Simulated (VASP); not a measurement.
Input:

```
PtCl2
1.0
    3.47321     0.00000     0.00000
    0.00000    10.45244     0.00000
    0.00000     0.00000     3.41054
Pt Cl
2 4
Direct
  0.00000   0.00000   0.50000
  0.50000   0.50000   0.00000
  0.89044   0.85930   0.00000
  0.10956   0.14070   0.00000
  0.39044   0.64070   0.50000
  0.60956   0.35930   0.50000
```

These are LDA (Ceperley-Alder, Perdew-Zunger) with spin-orbit coupling, VASP's LDA PAW potentials (set 64) (plane waves; VASP) values and carry that method's errors. Settings: 400 eV cut-off, 6×2×6 Γ-centred mesh, Gaussian smearing of 0.050 eV, potentials Pt Cl.

The path is coarsely sampled, so an indirect gap can come out somewhat too large.

Q: The job: PtCl₂ (space group Pnnm), 6 atoms, LDA+SOC, static run, 400 eV, 6×2×6 Γ-centred mesh, with bands along 12 lines of 5 k-points each in the same run. Roughly how much core time does it take on a busy server core?

A: About 10 core-minutes (one run on a shared machine, a rough figure). It had 32 irreducible k-points on the mesh besides those on the lines, 56 bands, up to 4548 plane waves and 15 electronic steps.

The structure comes from a computed database's PtCl2 entry (Pnnm); how it stands against other phases isn't given here. It was relaxed first, which changed the volume by -14 %.
